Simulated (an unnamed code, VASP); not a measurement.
# Cs2IrCl6: VASP beside the unnamed code

One calculation is typed for both programs; each brings its own data sets. How far apart do they land? The cell is generated by rule, not measured, and may not be a known phase. The two relaxations start from unlike cells of this crystal (the structure described is the unnamed code's start), so only their ends are compared.

Calculated with the unnamed code; plane waves, with VASP 6.6.1 beside it; LDA.

The structure was built from a prototype and need not be the compound's stable phase.

### 1. Starting point

The structure is cubic, space group Fm-3m (No. 225). Conventional cell: a = 10.501 Å, b = 10.501 Å, c = 10.501 Å, α = 90.00°, β = 90.00°, γ = 90.00°. Nearest to Cs lie 12 Cl at 3.71 Å. Nearest to Ir lie 6 Cl at 2.56 Å. Nearest to Cl lie 1 Ir at 2.56 Å and 4 Cs at 3.71 Å. Farther neighbours and most contacts between anions are not listed.

Coordinates:

```cif
data_structure
_symmetry_space_group_name_H-M 'Fm-3m'
_symmetry_Int_Tables_number 225
_cell_length_a 10.5005
_cell_length_b 10.5005
_cell_length_c 10.5005
_cell_angle_alpha 90.000
_cell_angle_beta 90.000
_cell_angle_gamma 90.000
_cell_volume 1157.80
loop_
_atom_site_label
_atom_site_type_symbol
_atom_site_symmetry_multiplicity
_atom_site_Wyckoff_symbol
_atom_site_fract_x
_atom_site_fract_y
_atom_site_fract_z
_atom_site_occupancy
Cs1 Cs 8 c 0.25000 0.75000 0.75000 1
Ir1 Ir 4 a 0.00000 0.00000 0.00000 1
Cl1 Cl 24 e 0.50000 0.00000 0.74380 1
```

### 2. The unnamed code: relaxation of cell and atoms, LDA

The unnamed code runs on its default PAW (the set named soft_2) files.

The relaxed volume is the usual yardstick between codes: in a stiff, nearly cubic crystal its relative difference is about their pressure difference at one cell divided by the bulk modulus.

The input, input.yaml:

```yaml
crystal:
  lattice:
    - [0.0, 5.2502678503, 5.2502678503]
    - [5.2502678503, 0.0, 5.2502678503]
    - [5.2502678503, 5.2502678503, 0.0]
  atoms:
    - { symbol: Cs, position: [0.25, 0.25, 0.25] }
    - { symbol: Cs, position: [0.75, 0.75, 0.75] }
    - { symbol: Ir, position: [0.0, 0.0, 0.0] }
    - { symbol: Cl, position: [0.2437970855, 0.2437970855, 0.7562029145] }
    - { symbol: Cl, position: [0.7562029145, 0.7562029145, 0.2437970855] }
    - { symbol: Cl, position: [0.2437970855, 0.7562029145, 0.2437970855] }
    - { symbol: Cl, position: [0.7562029145, 0.2437970855, 0.7562029145] }
    - { symbol: Cl, position: [0.7562029145, 0.2437970855, 0.2437970855] }
    - { symbol: Cl, position: [0.2437970855, 0.7562029145, 0.7562029145] }
kpoints:
  mp_grid: { grid: [4, 4, 4] }
hamiltonian:
  xc: lda
scf:
  occupations: { method: fermi_dirac, width: 0.02 }
relax:
  f_tol: 0.01
  max_steps: 80
  cell: {}
```

Run with:

```bash
> dft run input.yaml --threads 4 --pin off --max-ram 14745MiB --backend cpu --events-out ev --progress --plain --runs-dir out
```

Numbers of over 12 decimals in the logs are rounded to 6 here.

Log:

```text
Engine: dft, aarch64-unknown-linux-gnu
Pseudopotentials: kind: paw
Pseudopotential: Cs, paw, valence charge 9, recommended cutoff 420 eV (normal), Cs.paw
Pseudopotential: Ir, paw, valence charge 17, recommended cutoff 420 eV (normal), Ir.paw
Pseudopotential: Cl, paw, valence charge 7, recommended cutoff 420 eV (normal), Cl.paw
Functional definition: SPW92
  exchange = slater_x
  correlation = pw_c
Crystal: 9 atoms, lattice volume = 289.451 Å³
Basis set: ecut = 420 eV, 5673 PW (Γ)
Bands: 48, of which v1, the nominal top of the filled ones, is band 39 counted from 1 (38 counted from 0)
Symmetry: 48 space group operations
Space group: Fm-3m (ITA 225), of the structure as read, at distance tolerance 6.6e-5 Å
k-points: 8 of 64
Non-local potential: Cs, projectors of the file, l = 0: 3, l = 1: 2, l = 2: 2, l = 3: 2
Non-local potential: Ir, projectors of the file, l = 0: 3, l = 1: 2, l = 2: 2, l = 3: 1
Non-local potential: Cl, projectors of the file, l = 0: 2, l = 1: 2, l = 2: 2
PAW form: soft (Blöchl's): semilocal exchange-correlation on the pseudo side does not see the compensation charge
PAW frozen core: Cs, regenerated for the run's functional, and the local potential with it (the file was generated under x = pbe(κ = 0.804, μ = 0.219515), c = pbe(β = 0.066725))
PAW frozen core: Ir, regenerated for the run's functional, and the local potential with it (the file was generated under x = pbe(κ = 0.804, μ = 0.219515), c = pbe(β = 0.066725))
PAW frozen core: Cl, regenerated for the run's functional, and the local potential with it (the file was generated under x = pbe(κ = 0.804, μ = 0.219515), c = pbe(β = 0.066725))
PAW one-centre angular grid: Cs, 194 points (default); XC on 64 Gauss nodes
PAW one-centre angular grid: Ir, 590 points (default); XC on 64 Gauss nodes
PAW one-centre angular grid: Cl, 110 points (default); XC on 64 Gauss nodes
Initial density: superposition of atomic densities (neutral atoms: chi_scale 0, normalization atom), corrected by the library's trained network
Initial wavefunctions: pseudopotential atomic-orbital guess
Functional: x = slater, c = lda
SCF iter   1: F=—  HF=-28946.534811 eV  |F-HF|=—  |Δ(HF+E_count)|=         —  Δρ=6.85e-3  dr2=1.84e-1  ethr=1.77e-3  ⟨swp⟩=9.8  Hψ=1695  notcnv=0  defer=1
preconditioner: auto → LDOS  [metal: Δε(μ)=0.029 eV  Ē_g=9.931 eV  σ=0.020 eV  W_gap=0.33  n_scr=58 (ndim 8)  ℏωp=17.6 eV  f_vac=0.045  D(μ)=18.73/eV (n_scr^D=180)  β→1.0]
SCF iter   2: F=—  HF=-28946.506659 eV  |F-HF|=—  |Δ(HF+E_count)|=   2.82e-2  Δρ=3.43e-3  dr2=4.58e-2  ethr=2.39e-4  ⟨swp⟩=3.0  Hψ=742  notcnv=0  defer=21
SCF iter   3: F=—  HF=-28946.505104 eV  |F-HF|=—  |Δ(HF+E_count)|=   1.56e-3  Δρ=2.38e-3  dr2=4.93e-2  ethr=5.94e-5  ⟨swp⟩=2.2  Hψ=539  notcnv=0  defer=23
SCF iter   4: F=—  HF=-28946.502064 eV  |F-HF|=—  |Δ(HF+E_count)|=   3.04e-3  Δρ=2.04e-3  dr2=2.87e-2  ethr=5.94e-5  ⟨swp⟩=2.0  Hψ=375  notcnv=0  defer=23
SCF iter   5: F=—  HF=-28946.500690 eV  |F-HF|=—  |Δ(HF+E_count)|=   1.37e-3  Δρ=1.52e-3  dr2=1.73e-2  ethr=3.72e-5  ⟨swp⟩=1.0  Hψ=361  notcnv=0  defer=23
SCF iter   6: F=—  HF=-28946.498470 eV  |F-HF|=—  |Δ(HF+E_count)|=   2.22e-3  Δρ=5.38e-4  dr2=2.53e-3  ethr=2.25e-5  ⟨swp⟩=1.2  Hψ=363  notcnv=0  defer=23
SCF iter   7: F=—  HF=-28946.498209 eV  |F-HF|=—  |Δ(HF+E_count)|=   2.61e-4  Δρ=6.14e-5  dr2=1.04e-5  ethr=3.29e-6  ⟨swp⟩=2.0  Hψ=404  notcnv=0  defer=23
SCF iter   8: F=—  HF=-28946.498113 eV  |F-HF|=—  |Δ(HF+E_count)|=   9.61e-5  Δρ=1.35e-5  dr2=9.63e-7  ethr=1.35e-8  ⟨swp⟩=2.2  Hψ=637  notcnv=0  defer=23
SCF iter   9: F=-28946.498113 eV  HF=-28946.498113 eV  |F-HF|=3.43e-8  |Δ(HF+E_count)|=   4.86e-8  Δρ=2.57e-6  dr2=4.41e-8  ethr=1.30e-10  ⟨swp⟩=3.0  Hψ=1539  notcnv=0
SCF 1 converged in 9 iterations: F = -28946.498113 eV  dr2 = 4.41e-8
  greatest PAW one-centre occupation: 1.000 electrons in one spin orbital (limit 2), on the Ir atom at site 2 (counted from 0), in its partial waves of l = 0
relax step   1: F+E_penalty+E_count = -28946.49811299 eV  Δ(F+E_penalty+E_count) = +0.000e0 eV  max|allowed force component| = 2.122e0 eV/Å  Δτ_max = 0.0000 Å  P = -8.035 GPa  Ω = 289.451 Å³  (9 SCF iters, dr2 threshold 1.00e-7 eV, accepted)
[...]
relax step   4: F+E_penalty+E_count = -28948.89715590 eV  Δ(F+E_penalty+E_count) = -8.844e-3 eV  max|allowed force component| = 1.238e-1 eV/Å  Δτ_max = 0.0414 Å  P = +0.970 GPa  Ω = 228.253 Å³  energy of the carried Pulay correction = +1.642e-3 eV  (8 SCF iters, dr2 threshold 9.00e-7 eV, accepted)
[...]
relax step   5: F+E_penalty+E_count = -28948.91116515 eV  Δ(F+E_penalty+E_count) = -1.401e-2 eV  max|allowed force component| = 5.031e-3 eV/Å  Δτ_max = 0.0157 Å  P = -0.077 GPa  Ω = 235.458 Å³  energy of the carried Pulay correction = +1.429e-3 eV  (7 SCF iters, dr2 threshold 9.00e-7 eV, accepted)
[...]
relax step   6: F+E_penalty+E_count = -28948.91133741 eV  Δ(F+E_penalty+E_count) = -1.723e-4 eV  max|allowed force component| = 5.448e-4 eV/Å  Δτ_max = 0.0020 Å  P = -0.002 GPa  Ω = 234.746 Å³  energy of the carried Pulay correction = +1.450e-3 eV  (7 SCF iters, dr2 threshold 1.48e-8 eV, accepted)
[...]
relax step   7: F+E_penalty+E_count = -28948.90908145 eV  Δ(F+E_penalty+E_count) = +2.256e-3 eV  max|allowed force component| = 6.090e-4 eV/Å  Δτ_max = 0.0000 Å  P = +0.002 GPa  Ω = 234.746 Å³  stress off target by 2.39e-3 GPa  SCF on the basis re-selected at this cell (its energy is not comparable with the rows above)  (8 SCF iters)
basis re-selected at this cell: Δ(F+E_penalty+E_count) = +2.256e-3 eV, ΔP = +0.004 GPa vs the last step (what re-selecting the basis moved, of the pressure what is left beyond the Pulay correction that the steps carried, after the strain that the cell walked since its last selection, with what the two solves' SCF thresholds leave and, on support functions, any second-order correction that the steps lacked; it is no measure of the basis error at this ecutwfc). The dense FFT grid was sized anew with the basis: this SCF ran on 48×48×48 points, the steps before it on 50×50×50, so part of this shift can come from that change (see relax.cell in the input reference). [rest of the remark cut]
SCF converged after 8 iterations
Free energy (F): -28948.909081 eV
Harris-Foulkes:  -28948.909081 eV  (|F-HF|=3.64e-12)
Internal energy: -28948.889906 eV  (E = F + TS)
E sigma→0 (E₀):  -28948.899494 eV
Entropy (-TS):   -0.019175 eV (-2.131 meV/atom)
Fermi energy:    4.822296 eV
--- Per-component energies (eV) ---
  E_band       = -538.439167
  E_kinetic    = 1878.114336
  E_local      = -5067.236145  (includes V_loc(G=0)·N_el)
  E_nonlocal   = 327.006316
  E_hartree    = 1939.683382
  E_xc         = -1248.128588
  E_vxc        = -1282.584090  (∫ρ·V_xc dr)
  E_paw        = -22510.038834  (= ΣΔE_a)
  E_vpaw       = -273.107007  (= ΣTr[D̂ρ^β])
  E_aug_tail   = 0.000629  (compensation charges beyond the density's cutoff)
  E_ewald      = -4270.386667
  E_core_change = 2.095665  (= ΣΔE_core)
  E_smearing   = -0.019175  (= −TS)
  E_closure    = -0.000000  (closes the sum)
  Σ components = -28948.909081   (vs F -28948.909081, Δ=0.00e0)
--- Forces (eV/Å), atoms counted from 1 ---
  atom   1  Cs     0.00000000    -0.00000000     0.00000000
  atom   2  Cs     0.00000000     0.00000000    -0.00000000
  atom   3  Ir    -0.00000000    -0.00000000     0.00000000
  atom   4  Cl     0.00000000     0.00000000     0.00060899
  atom   5  Cl    -0.00000000    -0.00000000    -0.00060899
  atom   6  Cl     0.00000000     0.00060899    -0.00000000
  atom   7  Cl     0.00000000    -0.00060899     0.00000000
  atom   8  Cl     0.00060899     0.00000000     0.00000000
  atom   9  Cl    -0.00060899     0.00000000    -0.00000000
  max |Σ_I F_I| component: 9.94e-18 eV/Å
--- Stress (GPa, compression-positive) ---
        0.002386      -0.000000      -0.000000
       -0.000000       0.002386       0.000000
       -0.000000       0.000000       0.002386
  P = ⅓ Tr σ = 0.0024 GPa (0.024 kbar)
--- Relaxed structure (6 steps of the walk, 6 accepted, 1 SCFs on fresh bases) ---
  F+E_penalty+E_count = -28948.90908145 eV   max|allowed force component| = 6.090e-4 eV/Å   (the final SCF, on the basis selected at the relaxed cell)
  cell:  # Å, volume = 234.7464 Å³
    - [0, 4.896168, 4.896168]
    - [4.896168, 0, 4.896168]
    - [4.896168, 4.896168, 0]
  atoms:
    - { symbol: Cs, position: [0.25, 0.25, 0.25] }
    - { symbol: Cs, position: [0.75, 0.750000, 0.750000] }
    - { symbol: Ir, position: [-2.5698295947454944e-19, -8.443725811306693e-19, 2.569829594745503e-19] }
    - { symbol: Cl, position: [0.235602, 0.235602, 0.764398] }
    - { symbol: Cl, position: [0.764398, 0.764398, 0.235602] }
    - { symbol: Cl, position: [0.235602, 0.764398, 0.235602] }
    - { symbol: Cl, position: [0.764398, 0.235602, 0.764398] }
    - { symbol: Cl, position: [0.764398, 0.235602, 0.235602] }
    - { symbol: Cl, position: [0.235602, 0.764398, 0.764398] }
```

Run time: 14 s. Hardware: 4 threads of Arm Neoverse V1, shared host; peak memory 0.71 GiB.

(Continued in part 2 of 2.)

[Lines on the potential files, build, host, timing and source positions are cut from VASP's logs without a mark.]

[Logs are printed without paths, hosts, clocks, repeated set-up lines and the standing remarks that a program may print on its own settings, such as how far it seeks lower states.]

[Hosts, paths, dates, database ids (printed as entryN), source tags and the programs' standing remarks are cut or masked in the printed files.]

[VASP runs that did not converge can be left out without a line of their own.]
